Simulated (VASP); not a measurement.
Computed with modified Becke-Johnson potential (mBJ), VASP's PBE PAW potentials (set 64) (plane waves; VASP 6.6.1).

Input for VASP

**KPOINTS_OPT**
```
k-points along high-symmetry lines
15
Line-mode
Reciprocal
  0.000000   0.000000   0.000000 ! GAMMA
  0.500000   0.500000   0.000000 ! S

  0.000000   0.000000   0.000000 ! GAMMA
  0.000000   0.000000   0.500000 ! Z

  0.000000   0.000000   0.000000 ! GAMMA
  0.500000   0.000000   0.000000 ! X

  0.000000   0.000000   0.000000 ! GAMMA
  0.000000   0.500000   0.000000 ! Y

  0.000000   0.000000   0.000000 ! GAMMA
  0.500000   0.000000   0.500000 ! U

  0.000000   0.000000   0.000000 ! GAMMA
  0.000000   0.500000   0.500000 ! T

  0.500000   0.500000   0.000000 ! S
  0.500000   0.500000   0.500000 ! R

  0.000000   0.000000   0.500000 ! Z
  0.500000   0.500000   0.500000 ! R
```

**KPOINTS**
```
kpoints
0
gamma
 5 7 7
0 0 0
```

**INCAR**
```
! general
SYSTEM   =  BAs
PREC     =  Accurate
ENCUT    =  520   ! plane-wave cut-off (eV)
LREAL    =  .False.   ! projection in real space or not
LASPH    =  .True.

! electronic loop
EDIFF    =  1E-6   ! SCF stop (eV)
NELM     =  200   ! most electronic steps
ALGO     =  Normal   ! blocked Davidson
LMAXMIX  =  4
LMIXTAU  =  .True.

! smearing
ISMEAR   =  0
SIGMA    =  0.05

! functional
METAGGA  =  MBJ

! ions
ISIF     =  0

! output
LWAVE    =  .False.
LCHARG   =  .False.
LORBIT   =  11   ! lm-projected
```

**POSCAR**
```
BAs
1
    4.6776614848     0.0000000000     0.0000000000
    0.0000000000     3.3130270503     0.0000000000
    0.0000000000     0.0000000000     3.4025498048
B As
2 2
Direct
  0.0014650339   0.0000000000   0.0000000000
  0.5014650339   0.5000000000   0.5000000000
  0.2485349661   0.0000000000   0.5000000000
  0.7485349661   0.5000000000   0.0000000000
```

POTCAR, in this order: B As (PBE.64 set). Program: vasp_std. Read from the step before: WAVECAR.

Output of the run:

OSZICAR:
```
       N       E                     dE             d eps       ncg     rms          rms(c)
DAV:   1     0.231053613359E+03    0.23105E+03   -0.21374E+00  1152   0.187E+01    0.162E+00
DAV:   2     0.230885572234E+03   -0.16804E+00   -0.20918E+00  1160   0.146E+01    0.353E+00
DAV:   3     0.230803241773E+03   -0.82330E-01   -0.63046E-02  1456   0.176E+00    0.413E+00
DAV:   4     0.231145130890E+03    0.34189E+00   -0.10128E-02  1396   0.924E-01    0.344E+00
DAV:   5     0.231867635592E+03    0.72250E+00   -0.95262E-02  1284   0.225E+00    0.210E+00
DAV:   6     0.232150883787E+03    0.28325E+00   -0.16154E-02  1232   0.864E-01    0.150E+00
DAV:   7     0.232214317064E+03    0.63433E-01   -0.20890E-03  1432   0.456E-01    0.130E+00
DAV:   8     0.232205157419E+03   -0.91596E-02   -0.78852E-03  1356   0.592E-01    0.745E-01
DAV:   9     0.232211587724E+03    0.64303E-02   -0.36065E-03  1448   0.410E-01    0.309E-01
DAV:  10     0.232231899254E+03    0.20312E-01   -0.67789E-04  1528   0.190E-01    0.108E-01
DAV:  11     0.232220659432E+03   -0.11240E-01   -0.45502E-04  1256   0.201E-01    0.150E-02
DAV:  12     0.232222693411E+03    0.20340E-02   -0.29988E-04  1232   0.151E-01    0.338E-02
DAV:  13     0.232220059936E+03   -0.26335E-02   -0.56066E-05  1228   0.692E-02    0.617E-03
DAV:  14     0.232221380415E+03    0.13205E-02   -0.69989E-06  1396   0.226E-02    0.134E-02
DAV:  15     0.232220010174E+03   -0.13702E-02   -0.24376E-06  1056   0.143E-02    0.264E-03
DAV:  16     0.232220475707E+03    0.46553E-03   -0.37871E-07   652   0.652E-03    0.954E-04
DAV:  17     0.232220864912E+03    0.38920E-03   -0.56723E-08   600   0.237E-03    0.369E-04
DAV:  18     0.232220951837E+03    0.86925E-04   -0.31334E-08   600   0.122E-03    0.322E-04
DAV:  19     0.232221030000E+03    0.78163E-04   -0.58572E-09   596   0.709E-04    0.112E-04
DAV:  20     0.232221009212E+03   -0.20788E-04   -0.22304E-09   600   0.413E-04    0.611E-05
DAV:  21     0.232221018427E+03    0.92152E-05   -0.33669E-10   600   0.178E-04    0.439E-05
DAV:  22     0.232221019393E+03    0.96564E-06   -0.14208E-10   592   0.107E-04
   1 F= 0.23222102E+03 E0= 0.23222102E+03  d E =-.265112E-13
       N       E                     dE             ncg
       N       E                     dE             ncg
       N       E                     dE             ncg
```

File OUTCAR:
```
------------------------ aborting loop because EDIFF is reached ----------------------------------------
  volume of cell :       52.73
      direct lattice vectors                 reciprocal lattice vectors
     4.677661485  0.000000000  0.000000000     0.213782037  0.000000000  0.000000000
     0.000000000  3.313027050  0.000000000     0.000000000  0.301838767  0.000000000
     0.000000000  0.000000000  3.402549805     0.000000000  0.000000000  0.293897241
  FREE ENERGIE OF THE ION-ELECTRON SYSTEM (eV)
  ---------------------------------------------------
  free  energy   TOTEN  =       232.2210193926 eV

  energy  without entropy=      232.2210193926  energy(sigma->0) =      232.22101939

     CMBJ =    1.0000

     CMBJA=   -0.0120

     CMBJB=    1.0230

     CMBJE=    0.5000

    CMBJ =    1.2146

 total charge

# of ion       s       p       d       tot
------------------------------------------
    1        0.676   1.195   0.000   1.871
    2        0.676   1.195   0.000   1.871
    3        1.198   1.734   0.109   3.040
    4        1.198   1.734   0.109   3.040
--------------------------------------------------
tot          3.747   5.858   0.218   9.822
```
(Selected blocks of OUTCAR.)

File OUTCAR:
```
 val. band max:        6.3820943625   @ k =   0.0000   0.0000   0.0000

 cond. band min:       7.8081587238   @ k =   0.2000   0.0000   0.0000


 Fermi energy:         6.6177334269

 k-point     1 :       0.0000    0.0000    0.0000
  band No.  band energies     occupation
      1      -9.2836      2.00000
      2      -4.7601      2.00000
      3      -2.3835      2.00000
      4       1.9009      2.00000
      5       2.3271      2.00000
      6       6.1057      2.00000
      7       6.3618      2.00000
      8       6.3821      2.00000
      9       7.8603      0.00000
     10       8.4648      0.00000
     11       9.9563      0.00000
     12      10.0032      0.00000

 k-point     2 :       0.2000    0.0000    0.0000
  band No.  band energies     occupation
      1      -9.0533      2.00000
      2      -5.8299      2.00000
      3      -1.0400      2.00000
      4       2.1372      2.00000
      5       2.5586      2.00000
      6       5.2744      2.00000
      7       5.4348      2.00000
      8       5.5909      2.00000
      9       7.8082      0.00000
     10       9.1194      0.00000
     11       9.5498      0.00000
     12      11.0642      0.00000

 k-point     3 :       0.4000    0.0000    0.0000
  band No.  band energies     occupation
      1      -8.3697      2.00000
      2      -7.2627      2.00000
      3       1.1702      2.00000
      4       2.8326      2.00000
      5       3.2383      2.00000
      6       3.4414      2.00000
      7       3.9347      2.00000
      8       4.3089      2.00000
      9       8.0805      0.00000
     10       8.7302      0.00000
     11      10.6124      0.00000
     12      12.5156      0.00000

 k-point     4 :       0.0000    0.1429    0.0000
  band No.  band energies     occupation
      1      -9.0476      2.00000
      2      -4.7060      2.00000
      3      -2.2600      2.00000
      4       1.3092      2.00000
      5       2.1076      2.00000
      6       4.9088      2.00000
...
```

mBJ is a potential without an energy functional, so only the levels count.

The compound is BAs in the zinc blende structure. This cell is a film held at an in-plane strain of -2 % and -2 %.
